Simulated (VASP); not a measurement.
Method: PBE GGA with D3 dispersion (zero damping), VASP's PBE PAW potentials (set 64) (plane waves; VASP).

The input files of a VASP run:

KPOINTS:
```
Automatic mesh
0
G
 12 12 7
```

INCAR:
```
ISMEAR=1   ! Methfessel-Paxton
LCHARG=.False.
NELM=100
LMAXMIX=6   ! l cut-off of mixed one-centre charges
EDIFF=1E-7   ! SCF stop (eV)
NSW=30
ISIF=4
EDIFFG=-0.01   ! ionic stop
PREC=Accurate
SIGMA=0.1
LASPH=.True.   ! aspherical one-centre terms
ALGO=Normal
GGA=PE
LREAL=.False.   ! projection in real space or not
LWAVE=.False.
IVDW=11
IBRION=2   ! conjugate gradients
ENCUT=520
SYSTEM=Tm
```

### POSCAR
```
Tm
1
    1.7204908784    -2.9799776829     0.0000000000
    1.7204908784     2.9799776829     0.0000000000
    0.0000000000     0.0000000000     5.3031031214
Tm
2
Direct
  0.3333330000   0.6666670000   0.2500000000
  0.6666670000   0.3333330000   0.7500000000
```

POTCAR, in this order: Tm_3 (PBE.64 set). Program: vasp_std.

What VASP printed:

**OSZICAR**
```
       N       E                     dE             d eps       ncg     rms          rms(c)
DAV:   1     0.676844992042E+02    0.67684E+02   -0.85130E+03  1984   0.133E+03
DAV:   2    -0.404427923122E+01   -0.71729E+02   -0.70780E+02  2035   0.403E+02
DAV:   3    -0.868570985180E+01   -0.46414E+01   -0.43289E+01  3290   0.622E+01
DAV:   4    -0.880350855841E+01   -0.11780E+00   -0.11501E+00  3117   0.846E+00
DAV:   5    -0.880454442612E+01   -0.10359E-02   -0.10312E-02  2755   0.765E-01    0.260E+01
DAV:   6    -0.881305044527E+01   -0.85060E-02   -0.27412E-02  3046   0.210E+00    0.154E+01
DAV:   7    -0.883455710528E+01   -0.21507E-01   -0.46962E-02  3039   0.266E+00    0.408E-01
DAV:   8    -0.883439373310E+01    0.16337E-03   -0.24272E-03  2571   0.453E-01    0.115E-01
DAV:   9    -0.883439656878E+01   -0.28357E-05   -0.21341E-04  3229   0.158E-01    0.261E-02
DAV:  10    -0.883439066429E+01    0.59045E-05   -0.20232E-05  2797   0.416E-02    0.311E-02
DAV:  11    -0.883439111739E+01   -0.45311E-06   -0.18483E-06  2618   0.140E-02    0.185E-03
DAV:  12    -0.883439133312E+01   -0.21573E-06   -0.14301E-07  1633   0.440E-03    0.663E-04
DAV:  13    -0.883439132747E+01    0.56536E-08   -0.29538E-08  1493   0.329E-03
   1 F= -.95233889E+01 E0= -.95223113E+01  d E =-.952339E+01
       N       E                     dE             d eps       ncg     rms          rms(c)
DAV:   1    -0.883672578837E+01   -0.23345E-02   -0.63879E-02  2121   0.201E+00    0.185E-01
DAV:   2    -0.883589159895E+01    0.83419E-03   -0.24273E-03  2961   0.657E-01    0.124E-01
DAV:   3    -0.883544320026E+01    0.44840E-03   -0.48698E-04  3030   0.216E-01    0.665E-02
DAV:   4    -0.883544488021E+01   -0.16800E-05   -0.74972E-05  2867   0.725E-02    0.274E-02
DAV:   5    -0.883544445548E+01    0.42473E-06   -0.25624E-06  3213   0.176E-02    0.138E-03
DAV:   6    -0.883544437468E+01    0.80799E-07   -0.14786E-07  1432   0.373E-03
   2 F= -.95241199E+01 E0= -.95231922E+01  d E =-.730956E-03
       N       E                     dE             d eps       ncg     rms          rms(c)
DAV:   1    -0.883728903604E+01   -0.18446E-02   -0.64330E-02  2101   0.201E+00    0.186E-01
DAV:   2    -0.883643861748E+01    0.85042E-03   -0.24516E-03  2958   0.658E-01    0.126E-01
DAV:   3    -0.883598262451E+01    0.45599E-03   -0.49666E-04  3025   0.217E-01    0.676E-02
DAV:   4    -0.883598424852E+01   -0.16240E-05   -0.75780E-05  2872   0.727E-02    0.278E-02
DAV:   5    -0.883598379422E+01    0.45430E-06   -0.26050E-06  3208   0.177E-02    0.128E-03
DAV:   6    -0.883598371989E+01    0.74328E-07   -0.14919E-07  1391   0.373E-03
   3 F= -.95243625E+01 E0= -.95236474E+01  d E =-.973581E-03
```

File OUTCAR:
```
------------------------ aborting loop because EDIFF is reached ----------------------------------------
 Edisp (eV)   -0.68838
  FORCE on cell =-STRESS in cart. coord.  units (eV):
  Direction    XX          YY          ZZ          XY          YZ          ZX
  --------------------------------------------------------------------------------------
  Total       1.18458     1.18458     1.18283     0.00000     0.00000     0.00000
  in kB      34.90190    34.90190    34.85030     0.00000     0.00000     0.00000
  external pressure =       34.88 kB  Pullay stress =        0.00 kB
  volume of cell :       54.38
      direct lattice vectors                 reciprocal lattice vectors
     1.713701891 -2.968218820 -0.000000000     0.291766031 -0.168451193 -0.000000000
     1.713701891  2.968218820  0.000000000     0.291766031  0.168451193  0.000000000
     0.000000000 -0.000000000  5.345203793     0.000000000 -0.000000000  0.187083606
 POSITION                                       TOTAL-FORCE (eV/Angst)
 -----------------------------------------------------------------------------------
      1.71370      0.98941      1.33630         0.000000     -0.000000      0.000000
      1.71370     -0.98941      4.00890        -0.000000      0.000000      0.000000
 -----------------------------------------------------------------------------------
    total drift:                                0.000000      0.000064     -0.000012
  FREE ENERGIE OF THE ION-ELECTRON SYSTEM (eV)
  ---------------------------------------------------
  free  energy   TOTEN  =        -9.5243624767 eV

  energy  without entropy=       -9.5222171049  energy(sigma->0) =       -9.52364735

 reached required accuracy - stopping structural energy minimisation
```
(Selected blocks of OUTCAR.)

File CONTCAR:
```
Tm
   1.00000000000000
     1.7137018914910251   -2.9682188197074861   -0.0000000000000000
     1.7137018914910251    2.9682188197074861    0.0000000000000000
     0.0000000000000000   -0.0000000000000000    5.3452037930797980
  Tm
     2
Direct
     0.3333330000000032    0.6666669999999968    0.2500000000000000
     0.6666669999999968    0.3333330000000032    0.7500000000000000
```

File OUTCAR:
```
 val. band max:        3.3919101188   @ k =   0.3333   0.1667   0.4286

 cond. band min:       3.4066730021   @ k =   0.1667   0.1667   0.0000


 Fermi energy:         3.3940210095

 k-point     1 :       0.0000    0.0000    0.0000
  band No.  band energies     occupation
      1     -22.1598      2.00000
      2     -21.4818      2.00000
      3     -21.4818      2.00000
      4     -21.3511      2.00000
      5     -21.3511      2.00000
      6     -21.2974      2.00000
      7      -2.5057      2.00000
      8       0.9107      2.00000
      9       4.7240     -0.00000
     10       5.5161      0.00000
     11       5.5161      0.00000
     12       6.0031      0.00000
     13       6.3480      0.00000

 k-point     2 :       0.0833   -0.0000    0.0000
  band No.  band energies     occupation
      1     -22.1423      2.00000
      2     -21.5174      2.00000
      3     -21.4941      2.00000
      4     -21.3890      2.00000
      5     -21.3554      2.00000
      6     -21.3059      2.00000
      7      -2.3193      2.00000
      8       1.0932      2.00000
      9       4.5138     -0.00000
     10       5.0564     -0.00000
     11       5.6935      0.00000
     12       6.1077      0.00000
     13       6.3453      0.00000

 k-point     3 :       0.1667   -0.0000    0.0000
  band No.  band energies     occupation
      1     -22.0921      2.00000
      2     -21.6147      2.00000
      3     -21.5264      2.00000
      4     -21.4896      2.00000
      5     -21.3682      2.00000
      6     -21.3316      2.00000
      7      -1.7869      2.00000
      8       1.5818      2.00000
      9       3.9868     -0.00000
     10       4.3585     -0.00000
     11       5.5960      0.00000
     12       6.1714      0.00000
     13       6.2213      0.00000

 k-point     4 :       0.2500    0.0000    0.0000
  band No.  band energies     occupation
      1     -22.0160      2.00000
      2     -21.7480      2.00000
      3     -21.6202      2.00000
...
```

The 4f electrons are frozen in the core of the lanthanide potential, so 4f levels and their magnetism are missing. Tm is a metal: the printed band edges are only the levels next to the Fermi energy on this k-mesh, not the edges of a gap.

The compound is Tm in the hcp structure. This cell is one point of a volume scan, at 0.94 of the reference volume. Symmetry was kept, so distortions that lower it aren't found.
